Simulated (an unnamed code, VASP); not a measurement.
# Zr36F (F/Zr(0001)) in two plane-wave programs

Aim: how closely do two programs agree when they are given the same cell, functional and k mesh? The structure shown is the start of the unnamed-code relaxation below; VASP solves that cell, so the two are compared at the walk's first step.

Method: plane waves, with VASP 6.6.1 beside it; PBE, in the unnamed code.

### 1. Starting point

The cell holds 37 atoms: 36 Zr and 1 F. Its edges and angles: a = 9.690 Å, b = 9.690 Å, c = 27.179 Å, α = 90.0°, β = 90.0°, γ = 60.0°. Vacuum lies along c.

### 2. The unnamed code: relaxation, PBE

The unnamed code runs on its default PAW (the set named soft_2) files.

The two programs are compared at the cell with which this relaxation starts, whose forces are those of its first step.

Input file input.yaml:

```yaml
crystal:
  lattice:
    - [9.69, 0.0, 0.0]
    - [4.845, 8.3917861626, 0.0]
    - [0.0, 0.0, 27.1787878942]
  atoms:
    - { symbol: Zr, position: [0.2222222222, 0.2222222222, 0.3311405952] }
    - { symbol: Zr, position: [0.0, 0.0, 0.42579879] }
    - { symbol: Zr, position: [0.2222222222, 0.2222222222, 0.5241204666] }
    - { symbol: Zr, position: [0.0, 0.0, 0.6138836777] }
    - { symbol: Zr, position: [0.2222222222, 0.5555555556, 0.3311405952] }
    - { symbol: Zr, position: [0.0, 0.3333333333, 0.42579879] }
    - { symbol: Zr, position: [0.2222222222, 0.5555555556, 0.5241204666] }
    - { symbol: Zr, position: [0.0, 0.3333333333, 0.6138836777] }
    - { symbol: Zr, position: [0.2222222222, 0.8888888889, 0.3311405952] }
    - { symbol: Zr, position: [0.0, 0.6666666667, 0.42579879] }
    - { symbol: Zr, position: [0.2222222222, 0.8888888889, 0.5241204666] }
    - { symbol: Zr, position: [0.0, 0.6666666667, 0.6138836777] }
    - { symbol: Zr, position: [0.5555555556, 0.2222222222, 0.3311405952] }
    - { symbol: Zr, position: [0.3333333333, 0.0, 0.42579879] }
    - { symbol: Zr, position: [0.5555555556, 0.2222222222, 0.5241204666] }
    - { symbol: Zr, position: [0.3333333333, 0.0, 0.6138836777] }
    - { symbol: Zr, position: [0.5555555556, 0.5555555556, 0.3311405952] }
    - { symbol: Zr, position: [0.3333333333, 0.3333333333, 0.42579879] }
    - { symbol: Zr, position: [0.5555555556, 0.5555555556, 0.5241204666] }
    - { symbol: Zr, position: [0.3333333333, 0.3333333333, 0.6138836777] }
    - { symbol: Zr, position: [0.5555555556, 0.8888888889, 0.3311405952] }
    - { symbol: Zr, position: [0.3333333333, 0.6666666667, 0.42579879] }
    - { symbol: Zr, position: [0.5555555556, 0.8888888889, 0.5241204666] }
    - { symbol: Zr, position: [0.3333333333, 0.6666666667, 0.6138836777] }
    - { symbol: Zr, position: [0.8888888889, 0.2222222222, 0.3311405952] }
    - { symbol: Zr, position: [0.6666666667, 0.0, 0.42579879] }
    - { symbol: Zr, position: [0.8888888889, 0.2222222222, 0.5241204666] }
    - { symbol: Zr, position: [0.6666666667, 0.0, 0.6138836777] }
    - { symbol: Zr, position: [0.8888888889, 0.5555555556, 0.3311405952] }
    - { symbol: Zr, position: [0.6666666667, 0.3333333333, 0.42579879] }
    - { symbol: Zr, position: [0.8888888889, 0.5555555556, 0.5241204666] }
    - { symbol: Zr, position: [0.6666666667, 0.3333333333, 0.6138836777] }
    - { symbol: Zr, position: [0.8888888889, 0.8888888889, 0.3311405952] }
    - { symbol: Zr, position: [0.6666666667, 0.6666666667, 0.42579879] }
    - { symbol: Zr, position: [0.8888888889, 0.8888888889, 0.5241204666] }
    - { symbol: Zr, position: [0.6666666667, 0.6666666667, 0.6138836777] }
    - { symbol: F, position: [0.1111111111, 0.1111111111, 0.6688594048] }
kpoints:
  mp_grid: { grid: [4, 4, 1] }
hamiltonian:
  xc: pbe
scf:
  occupations: { method: fermi_dirac, width: 0.1 }
  convergence: { dr2_threshold: 1.0e-08 }
efield:
  axis: 3
  dipole_correction: true
  ramp_position: 0.97
  ramp_width: 0.06
relax:
  f_tol: 0.02
  max_steps: 60
  constraints:
    - { sites: [0, 1, 4, 5, 8, 9, 12, 13, 16, 17, 20, 21, 24, 25, 28, 29, 32, 33] }
output:
  write_potential: true
  write_density: true
  volumetric_format: npy
```

Run with:

```sh
dft run input.yaml --threads 4 --pin off --max-ram 16384MiB --backend cpu --events-out ev --progress --plain --runs-dir out
```

Numbers of over 12 decimals in the logs are rounded to 6 here.

The program printed:

```text
Engine: dft, aarch64-unknown-linux-gnu
Pseudopotentials: kind: paw
Pseudopotential: Zr, paw, valence charge 12, recommended cutoff 420 eV (normal), Zr.paw
Pseudopotential: F, paw, valence charge 7, recommended cutoff 420 eV (normal), F.paw
Functional definition: PBE
  parameter kappa = 0.804
  parameter beta = 0.066725
  exchange = pbe_x(kappa = kappa, mu = beta*pi^2/3)
  correlation = pbe_c(beta = beta)
Crystal: 37 atoms, lattice volume = 2210.081 Å³
Basis set: ecut = 420 eV, 43135 PW (Γ), exchange–correlation on 144×144×384 points (8 copies of the dense FFT grid, shifted against one another)
Bands: 264, of which v1, the nominal top of the filled ones, is band 220 counted from 1 (219 counted from 0)
Symmetry: 6 space group operations
Space group: P3m1 (ITA 156), of the structure as read, at distance tolerance 1.3e-4 Å
k-points: 4 of 16 (time reversal used)
Non-local potential: Zr, projectors of the file, l = 0: 3, l = 1: 2, l = 2: 2, l = 3: 2
Non-local potential: F, projectors of the file, l = 0: 2, l = 1: 2, l = 2: 1
PAW form: soft (Blöchl's): semilocal exchange-correlation on the pseudo side does not see the compensation charge
PAW one-centre angular grid: Zr, 590 points (default); XC on 64 Gauss nodes
PAW one-centre angular grid: F, 110 points (default); XC on 64 Gauss nodes
Initial density: superposition of atomic densities (neutral atoms: chi_scale 0, normalization atom), corrected by the library's trained network
Initial wavefunctions: pseudopotential atomic-orbital guess
Functional: x = pbe(κ = 0.804, μ = 0.219515), c = pbe(β = 0.066725)
SCF iter   1: F=—  HF=-151413.109274 eV  |F-HF|=—  |Δ(HF+E_count)|=         —  Δρ=5.08e-3  dr2=7.08e0  ethr=1.77e-3  p=0.033 e·Å  D=2.66e-3 V/Å  ΔV_dip=-0.07 eV  dr2_dipole=4.23e-1  V_vac-E_F(+/−)=4.03/4.10 eV  ⟨swp⟩=10.2  Hψ=5121  notcnv=0
efield: sawtooth ramp at fractional position 0.9700 (set: `efield.ramp_position`, or a place that a band, a saddle search or an elastic batch's reference lends), width 0.0600; the density the first Hamiltonian is built on has a dipole p = 0.033 e·Å; the dipole correction subtracts the counter field D = 2.66e-3 V/Å, which shifts the + side's vacuum level by -0.07 eV against the − side's; the planar-averaged density in the ramp window peaks in size at 2.4e-5 e/Å³
preconditioner: auto → LDOS  [metal: Δε(μ)=0.027 eV  Ē_g=2.466 eV  σ=0.100 eV  W_gap=0.07  n_scr=348 (ndim 8)  ℏωp=9.6 eV  f_vac=0.545  D(μ)=59.64/eV (n_scr^D=408)  β→1.0]
SCF iter   2: F=—  HF=-151412.931234 eV  |F-HF|=—  |Δ(HF+E_count)|=   1.78e-1  Δρ=1.35e-3  dr2=1.34e-1  ethr=1.61e-3  p=0.011 e·Å  D=9.30e-4 V/Å  ΔV_dip=-0.03 eV  dr2_dipole=2.41e-4  V_vac-E_F(+/−)=4.12/4.15 eV  ⟨swp⟩=1.5  Hψ=1221  notcnv=0
SCF iter   3: F=—  HF=-151412.941514 eV  |F-HF|=—  |Δ(HF+E_count)|=   1.03e-2  Δρ=3.87e-4  dr2=1.03e-2  ethr=3.05e-5  p=0.013 e·Å  D=1.03e-3 V/Å  ΔV_dip=-0.03 eV  dr2_dipole=1.15e-7  V_vac-E_F(+/−)=4.15/4.18 eV  ⟨swp⟩=3.8  Hψ=1313  notcnv=0
SCF iter   4: F=—  HF=-151412.942810 eV  |F-HF|=—  |Δ(HF+E_count)|=   1.30e-3  Δρ=1.28e-4  dr2=8.29e-4  ethr=2.34e-6  p=0.013 e·Å  D=1.06e-3 V/Å  ΔV_dip=-0.03 eV  dr2_dipole=1.56e-6  V_vac-E_F(+/−)=4.14/4.17 eV  ⟨swp⟩=3.8  Hψ=1714  notcnv=0
SCF iter   5: F=—  HF=-151412.943046 eV  |F-HF|=—  |Δ(HF+E_count)|=   2.36e-4  Δρ=5.24e-5  dr2=1.09e-4  ethr=1.89e-7  p=0.014 e·Å  D=1.17e-3 V/Å  ΔV_dip=-0.03 eV  dr2_dipole=5.10e-7  V_vac-E_F(+/−)=4.14/4.18 eV  ⟨swp⟩=4.2  Hψ=1841  notcnv=0
SCF iter   6: F=—  HF=-151412.943099 eV  |F-HF|=—  |Δ(HF+E_count)|=   5.32e-5  Δρ=1.67e-5  dr2=1.31e-5  ethr=2.49e-8  p=0.015 e·Å  D=1.21e-3 V/Å  ΔV_dip=-0.03 eV  dr2_dipole=8.77e-8  V_vac-E_F(+/−)=4.14/4.18 eV  ⟨swp⟩=2.5  Hψ=1619  notcnv=0
SCF iter   7: F=—  HF=-151412.943242 eV  |F-HF|=—  |Δ(HF+E_count)|=   1.42e-4  Δρ=5.11e-6  dr2=1.22e-6  ethr=2.99e-9  p=0.015 e·Å  D=1.24e-3 V/Å  ΔV_dip=-0.03 eV  dr2_dipole=1.39e-8  V_vac-E_F(+/−)=4.14/4.18 eV  ⟨swp⟩=3.5  Hψ=1757  notcnv=0
SCF iter   8: F=—  HF=-151412.943242 eV  |F-HF|=—  |Δ(HF+E_count)|=   6.01e-7  Δρ=1.36e-6  dr2=1.18e-7  ethr=2.79e-10  p=0.015 e·Å  D=1.25e-3 V/Å  ΔV_dip=-0.03 eV  dr2_dipole=1.50e-8  V_vac-E_F(+/−)=4.14/4.18 eV  ⟨swp⟩=3.8  Hψ=1877  notcnv=0
SCF iter   9: F=—  HF=-151412.943242 eV  |F-HF|=—  |Δ(HF+E_count)|=   2.24e-7  Δρ=4.87e-7  dr2=1.34e-8  ethr=2.69e-11  p=0.015 e·Å  D=1.25e-3 V/Å  ΔV_dip=-0.03 eV  dr2_dipole=3.11e-14  V_vac-E_F(+/−)=4.14/4.18 eV  ⟨swp⟩=4.5  Hψ=2140  notcnv=0
SCF iter  10: F=-151412.943242 eV  HF=-151412.943242 eV  |F-HF|=3.23e-9  |Δ(HF+E_count)|=   6.94e-8  Δρ=2.13e-7  dr2=3.06e-9  ethr=2.28e-12  p=0.015 e·Å  D=1.25e-3 V/Å  ΔV_dip=-0.03 eV  dr2_dipole=2.03e-10  V_vac-E_F(+/−)=4.14/4.18 eV  ⟨swp⟩=11.8  Hψ=8375  notcnv=0
SCF 1 converged in 10 iterations: F = -151412.943242 eV  dr2 = 3.06e-9
[...]
k-point 2: bands = [... 216 lower, 2.7948, 2.8077, 2.8582, 2.9340, 2.9353, 2.9476, 2.9497, 3.0169, ... 40 higher]
  k-point 3: bands = [... 216 lower, 2.7530, 2.8003, 2.8566, 2.8702, 2.9001, 2.9240, 2.9488, 2.9629, ... 40 higher]
--- Relaxed structure (5 steps of the walk, 5 accepted, 0 SCFs on fresh bases) ---
  F+E_penalty+E_count = -151413.17057933 eV   max|allowed force component| = 5.896e-3 eV/Å
  atoms:
    - { symbol: Zr, position: [0.222222, 0.222222, 0.3311405952] }
    - { symbol: Zr, position: [1.1111101403313757e-11, 1.1111101403313758e-11, 0.42579879] }
    - { symbol: Zr, position: [0.221027, 0.221027, 0.525745] }
    - { symbol: Zr, position: [-0.00242536, -0.00242536, 0.615686] }
    - { symbol: Zr, position: [0.222222, 0.555556, 0.3311405952] }
    - { symbol: Zr, position: [1.1111084274872951e-11, 0.333333, 0.42579879] }
    - { symbol: Zr, position: [0.220770, 0.556281, 0.523192] }
    - { symbol: Zr, position: [-0.00242536, 0.338184, 0.615686] }
    - { symbol: Zr, position: [0.222222, 0.888889, 0.3311405952] }
    - { symbol: Zr, position: [-2.2222279572048365e-11, 0.666667, 0.42579879] }
    - { symbol: Zr, position: [0.221027, 0.891279, 0.525745] }
    - { symbol: Zr, position: [0.000496555, 0.666418, 0.613458] }
    - { symbol: Zr, position: [0.555556, 0.222222, 0.3311405952] }
    - { symbol: Zr, position: [0.333333, 1.1111101403313758e-11, 0.42579879] }
    - { symbol: Zr, position: [0.556281, 0.220770, 0.523192] }
    - { symbol: Zr, position: [0.338184, -0.00242536, 0.615686] }
    - { symbol: Zr, position: [0.555556, 0.555556, 0.3311405952] }
    - { symbol: Zr, position: [0.333333, 0.333333, 0.42579879] }
    - { symbol: Zr, position: [0.556281, 0.556281, 0.523192] }
    - { symbol: Zr, position: [0.335896, 0.335896, 0.613128] }
    - { symbol: Zr, position: [0.555556, 0.888889, 0.3311405952] }
    - { symbol: Zr, position: [0.333333, 0.666667, 0.42579879] }
    - { symbol: Zr, position: [0.556037, 0.888648, 0.523392] }
    - { symbol: Zr, position: [0.335896, 0.661541, 0.613128] }
[...]
- { symbol: Zr, position: [0.888889, 0.555556, 0.3311405952] }
    - { symbol: Zr, position: [0.666667, 0.333333, 0.42579879] }
    - { symbol: Zr, position: [0.888648, 0.556037, 0.523392] }
    - { symbol: Zr, position: [0.661541, 0.335896, 0.613128] }
    - { symbol: Zr, position: [0.888889, 0.888889, 0.3311405952] }
    - { symbol: Zr, position: [0.666667, 0.666667, 0.42579879] }
    - { symbol: Zr, position: [0.888648, 0.888648, 0.523392] }
    - { symbol: Zr, position: [0.666418, 0.666418, 0.613458] }
    - { symbol: F, position: [0.111111, 0.111111, 0.660537] }
```

Wall time 11 min (4 threads of Arm Neoverse V1, shared host); peak memory 9.4 GiB.

### 3. VASP: single point, PBE, start cell

The same cell, functional, mesh and smearing now go to VASP, with its own data sets.

Lines of VASP's logs that name or quote its potential files are left out.

Input file INCAR:

```
SYSTEM = Zr36F
PREC = Accurate
ENCUT = 520
EDIFF = 1E-06
NELM = 120
ISMEAR = -1
SIGMA = 0.1
LREAL = Auto
ALGO = Normal
GGA = PE
NBANDS = 256
LASPH = .TRUE.
LORBIT = 11
LWAVE = .FALSE.
LCHARG = .FALSE.
ISIF = 2
LDIPOL = .TRUE.
IDIPOL = 3
DIPOL = 0.5 0.5 0.479
LVHAR = .TRUE.
GGA_COMPAT = .FALSE.
NELMDL = -8
KPAR = 4
```

Input file POSCAR:

```
Zr36F
1.0
    9.6900000000      0.0000000000      0.0000000000
    4.8450000000      8.3917861626      0.0000000000
    0.0000000000      0.0000000000     27.1787878942
Zr F
36 1
Direct
    0.2222222056      0.2222222620      0.3311405952
    0.9999999823      0.0000000387      0.4257987900
    0.2222222056      0.2222222620      0.5241204669
    0.9999999823      0.0000000387      0.6138836678
    0.2222222056      0.5555555921      0.3311405952
    0.9999999823      0.3333333688      0.4257987900
    0.2222222056      0.5555555921      0.5241204669
    0.9999999823      0.3333333688      0.6138836678
    0.2222222056      0.8888889222      0.3311405952
    0.9999999855      0.6666667021      0.4257987900
    0.2222222056      0.8888889222      0.5241204669
    0.9999999855      0.6666667021      0.6138836678
    0.5555555357      0.2222222620      0.3311405952
    0.3333333124      0.0000000387      0.4257987900
    0.5555555357      0.2222222620      0.5241204669
    0.3333333124      0.0000000387      0.6138836678
    0.5555555357      0.5555555921      0.3311405952
    0.3333333156      0.3333333720      0.4257987900
    0.5555555357      0.5555555921      0.5241204669
    0.3333333156      0.3333333720      0.6138836678
    0.5555555389      0.8888889254      0.3311405952
    0.3333333156      0.6666667021      0.4257987900
    0.5555555389      0.8888889254      0.5241204669
    0.3333333156      0.6666667021      0.6138836678
    0.8888888658      0.2222222620      0.3311405952
    0.6666666457      0.0000000419      0.4257987900
    0.8888888658      0.2222222620      0.5241204669
    0.6666666457      0.0000000419      0.6138836678
    0.8888888690      0.5555555953      0.3311405952
    0.6666666457      0.3333333720      0.4257987900
    0.8888888690      0.5555555953      0.5241204669
    0.6666666457      0.3333333720      0.6138836678
    0.8888888690      0.8888889254      0.3311405952
    0.6666666457      0.6666667021      0.4257987900
    0.8888888690      0.8888889254      0.5241204669
    0.6666666457      0.6666667021      0.6138836678
    0.1111110923      0.1111111487      0.6688594087
```

Input file KPOINTS:

```
Automatic mesh
0
Gamma
4 4 1
0 0 0
```

The projector-augmented-wave data sets are Zr_sv and F (PBE family, release 64).

Run with:

```sh
mpirun -np 4 vasp_std
```

The program printed:

```text
[banner, memory and clock lines left out]
running    4 mpi-ranks, on    1 nodes
[...]
LDA part: xc-table for (Slater+PW92), standard interpolation
 POSCAR, INCAR and KPOINTS ok, starting setup
[...]
entering main loop
       N       E                     dE             d eps       ncg     rms          rms(c)
DAV:   1     0.499951065649E+04    0.49995E+04   -0.22139E+05  2456   0.151E+03
DAV:   2     0.201086307731E+03   -0.47984E+04   -0.47096E+04  2368   0.468E+02
DAV:   3    -0.241607166311E+03   -0.44269E+03   -0.43099E+03  3184   0.101E+02
DAV:   4    -0.314177544368E+03   -0.72570E+02   -0.71585E+02  3800   0.380E+01
[...]
DAV:  41    -0.297920699359E+03   -0.33504E-05   -0.10636E-06  1216   0.581E-04    0.445E-04
DAV:  42    -0.297920702264E+03   -0.29050E-05   -0.90062E-07  1240   0.424E-04    0.201E-04
DAV:  43    -0.297920702938E+03   -0.67335E-06   -0.71650E-07  1216   0.229E-04
   1 F= -.29792070E+03 E0= -.29694607E+03  d E =-.194927E+01
```

Hardware: 4 MPI ranks of Intel Xeon Platinum 8259CL at 2.50GHz (Skylake/Cascade Lake), shared host.

OUTCAR, selected parts (step 3):

```text
  Total      -14.1655205    -14.1655205    -12.2570578      0.0000000     -0.0000000      0.0000000
  in kB      -10.2691583    -10.2691583     -8.8856366      0.0000000     -0.0000000      0.0000000
  external PRESSURE =      -9.8079844 kB  Pullay stress =       0.0000000 kB

 POSITION                                       TOTAL-FORCE (eV/Angst)
 -----------------------------------------------------------------------------------
      3.23000      1.86484      9.00000         0.011759      0.006789      0.444423
      9.69000      0.00000     11.57269         0.004151      0.002397     -0.437024
      3.23000      1.86484     14.24496        -0.049683     -0.028685      0.054062
      9.69000      0.00000     16.68461        -0.008531     -0.004925      0.603082
      4.84500      4.66210      9.00000        -0.009818      0.005668      0.453358
     11.30500      2.79726     11.57269         0.000000     -0.004793     -0.437024
      4.84500      4.66210     14.24496        -0.017191      0.009925      0.007836
     11.30500      2.79726     16.68461         0.000000      0.009850      0.603082
      6.46000      7.45937      9.00000         0.000000     -0.013579      0.444423
     12.92000      5.59452     11.57269         0.021582     -0.012461     -0.474074
      6.46000      7.45937     14.24496         0.000000      0.057369      0.054062
     12.92000      5.59452     16.68461        -0.001190      0.000687     -0.015106
      6.46000      1.86484      9.00000         0.000000     -0.011336      0.453358
      3.23000      0.00000     11.57269        -0.004151      0.002397     -0.437024
[...]
-----------------------------------------------------------------------------------
    total drift:                               -0.000007     -0.021009     -0.013998

  FREE ENERGIE OF THE ION-ELECTRON SYSTEM (eV)
  ---------------------------------------------------
  free  energy   TOTEN  =      -297.9207029375 eV

  energy  without entropy=     -295.9714310924  energy(sigma->0) =     -296.94606701

[... 3 further parts left out ...]
[key lines of the parts left out:]
E-fermi :   0.9574
```

### 4. Comparison

Known differences besides the potentials themselves: the cutoff is 420 eV in the unnamed code and 520 eV in VASP (PREC = Accurate, projectors in real space). Total energies have different zeros and are not compared.

Forces on 7 of the 37 atoms, those with the largest forces and the largest differences (eV/Å; atoms numbered as in POSCAR):

```
atom         unnamed x, y, z            VASP x, y, z
 Zr4     0.005, 0.003, 0.608   -0.009, -0.005, 0.603
 Zr8    0.000, -0.005, 0.608     0.000, 0.010, 0.603
Zr10   0.022, -0.012, -0.472   0.022, -0.012, -0.474
Zr16    -0.005, 0.003, 0.608    0.009, -0.005, 0.603
Zr26    0.000, 0.025, -0.472    0.000, 0.025, -0.474
Zr34  -0.022, -0.012, -0.472  -0.022, -0.012, -0.474
 F37    0.000, 0.000, -1.316    0.000, 0.000, -1.286
```

The forces differ by 4.0 meV/Å r.m.s., which is 1.6 % of the r.m.s. force of 0.244 eV/Å (both taken over all components). Where the cell holds vacuum, a pressure given here is an average over it and none of the material.

### 5. What came out

```
r.m.s. force difference (single point, PBE, start cell) : 1.6 % of the r.m.s. force
```

**Reading.** The r.m.s. force difference is 1.6 % of the r.m.s. force (single point, PBE, start cell), within the 3 % picked in this series as the mark of a large difference. VASP runs on this material, other cells and data sets included, that failed, so that no pair exists: single point, PBE (timeout). How closely two codes agree says nothing of how well the functional describes the real material.

[Lines on the potential files, build, host, timing and source positions are cut from VASP's logs without a mark.]

[Logs are printed without paths, hosts, clocks, repeated set-up lines and the standing remarks that a program may print on its own settings, such as how far it seeks lower states.]

[Hosts, paths, dates, database ids (printed as entryN), source tags and the programs' standing remarks are cut or masked in the printed files.]

[VASP runs that did not converge can be left out without a line of their own.]
